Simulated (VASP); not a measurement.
Input for VASP

### INCAR
```
SYSTEM = SiO2
PREC = Accurate
ENCUT = 520
EDIFF = 1E-6
NELM = 100
ALGO = Normal
LREAL = .FALSE.
LASPH = .TRUE.
ISMEAR = 0
SIGMA = 0.05
METAGGA = R2SCAN
LMIXTAU = .TRUE.
LWAVE = .FALSE.
LCHARG = .FALSE.
IBRION = 2
ISIF = 3
NSW = 60
EDIFFG = -0.02
```

KPOINTS:
```
Regular mesh
0
gamma
5 5 3
```

### POSCAR
```
SiO2
1
    2.5147115645    -4.5553866816     0.0000000000
    2.5147115645     4.5553866816     0.0000000000
    0.0000000000     0.0000000000     8.2288520188
Si O
4 8
Direct
  0.4250579566   0.7594124690   0.5626176231
  0.5749420434   0.2405875310   0.0626176231
  0.7594124690   0.4250579566   0.4373823769
  0.2405875310   0.5749420434   0.9373823769
  0.1255023027   0.6406301079   0.4511515901
  0.8744976973   0.3593698921   0.9511515901
  0.6406301079   0.1255023027   0.5488484099
  0.3593698921   0.8744976973   0.0488484099
  0.6702594478   0.3297405522   0.2500000000
  0.3297405522   0.6702594478   0.7500000000
  0.3891068278   0.3891068278   0.0000000000
  0.6108931722   0.6108931722   0.5000000000
```

POTCAR, in this order: Si O (PBE.64 set). Program: vasp_std.

Question: Write an equivalent input for the unnamed code.

Answer: One equivalent input (not run):
Unnamed-code input:
```yaml
crystal:
  lattice:
    - [2.5147116, -4.5553867, 0.0000000]
    - [2.5147116, 4.5553867, 0.0000000]
    - [0.0000000, 0.0000000, 8.2288520]
  atoms:
    - { symbol: Si, position: [0.4250580, 0.7594125, 0.5626176] }
    - { symbol: Si, position: [0.5749420, 0.2405875, 0.0626176] }
    - { symbol: Si, position: [0.7594125, 0.4250580, 0.4373824] }
    - { symbol: Si, position: [0.2405875, 0.5749420, 0.9373824] }
    - { symbol: O, position: [0.1255023, 0.6406301, 0.4511516] }
    - { symbol: O, position: [0.8744977, 0.3593699, 0.9511516] }
    - { symbol: O, position: [0.6406301, 0.1255023, 0.5488484] }
    - { symbol: O, position: [0.3593699, 0.8744977, 0.0488484] }
    - { symbol: O, position: [0.6702594, 0.3297406, 0.2500000] }
    - { symbol: O, position: [0.3297406, 0.6702594, 0.7500000] }
    - { symbol: O, position: [0.3891068, 0.3891068, 0.0000000] }
    - { symbol: O, position: [0.6108932, 0.6108932, 0.5000000] }
kpoints:
  mp_grid: { grid: [5, 5, 3] }
hamiltonian:
  xc: r2scan
  pseudopotentials: { kind: paw }
scf:
  occupations: { method: gaussian, width: 0.05 }
  max_iter: 100
relax:
  max_steps: 60
  f_tol: 0.02
  cell: {}
output: { forces: true, stress: true, eigenvalues: true }
```
Limits of the translation: each code has its own PAW files, so the cut-off isn't converted (ENCUT is set for VASP's; basis.ecutwfc is left out, and the unnamed code then takes the one that its files recommend); the unnamed code stops its SCF on the density residual and VASP on the energy change (EDIFF).

The structure comes from a computed database's SiO2 entry (C222_1); how it stands against other phases isn't given here. This run relaxes it. Symmetry was kept, so distortions that lower it aren't found. The start is the result of an earlier pass.
